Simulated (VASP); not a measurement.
Data:

```
CELL_PARAMETERS angstrom
      4.16149     0.00000     0.00000
      0.00000     4.16149     0.00000
      0.00000     0.00000     4.16149
ATOMIC_POSITIONS crystal
  Zr 0.00000 0.00000 0.00000
  Pb 0.50000 0.50000 0.50000
  O  0.50000 0.00000 0.00000
  O  0.00000 0.50000 0.00000
  O  0.00000 0.00000 0.50000
```

All values below come from r2SCAN meta-GGA, VASP's PBE PAW potentials (set 64) (plane waves; VASP). Settings: 520 eV cut-off, 6×6×6 Γ-centred mesh, tetrahedra with Blöchl corrections, potentials Zr_sv Pb_d O.

Question: The job: ZrPbO3 (space group Pm-3m), 5 atoms, r2SCAN, static run, 520 eV, 6×6×6 Γ-centred mesh, plus band energies along six high-symmetry lines of 10 k-points each. Roughly how much core time does it take on a busy server core?

Answer: About 4 core-minutes (one run on a shared machine, a rough figure). It had 20 irreducible k-points, 26 bands, up to 1980 plane waves and 23 electronic steps.

The structure comes from a computed database's ZrPbO3 entry (Pm-3m); how it stands against other phases isn't given here. It was relaxed first.
